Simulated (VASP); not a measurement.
Input:

```yaml
crystal:
  lattice:
    - [0.00035, 5.90130, 5.88046]
    - [5.90130, 0.00035, 5.88046]
    - [2.95082, 2.95082, 0.00000]
  atoms:
    - { symbol: Zn, position: [0.99920, 0.99920, 0.00159] }
    - { symbol: Zn, position: [0.97323, 0.51088, 0.01589] }
    - { symbol: Zn, position: [0.51088, 0.97323, 0.01589] }
    - { symbol: Zn, position: [0.51595, 0.51595, 0.96810] }
    - { symbol: Te, position: [0.12668, 0.12668, 0.24663] }
    - { symbol: Te, position: [0.12697, 0.62237, 0.25067] }
    - { symbol: Te, position: [0.62237, 0.12697, 0.25067] }
    - { symbol: S, position: [0.62472, 0.62472, 0.25055] }
```

Method: PBEsol GGA, VASP's PBE PAW potentials (set 64) (plane waves; VASP). Run with 400 eV cut-off, Gaussian smearing of 0.050 eV, potentials Zn Te S.

Unless said otherwise, spin-orbit coupling is left out, though it shifts the bands of the heavy elements here.

**Question.** Estimate the band gap (along the path) with the smallest direct gap where there is one.

**Answer.** 
```
Item                                    Value
------------------------------------  -------
band gap (along the path)             0.47 eV
smallest direct gap (along the path)  0.47 eV
```

The absolute energy has meaning only against runs of the same code, potentials and settings.

The structure was generated: Zn4STe3 was put into an ordered model structure (Amm2), which need not be its known phase. It was relaxed first.
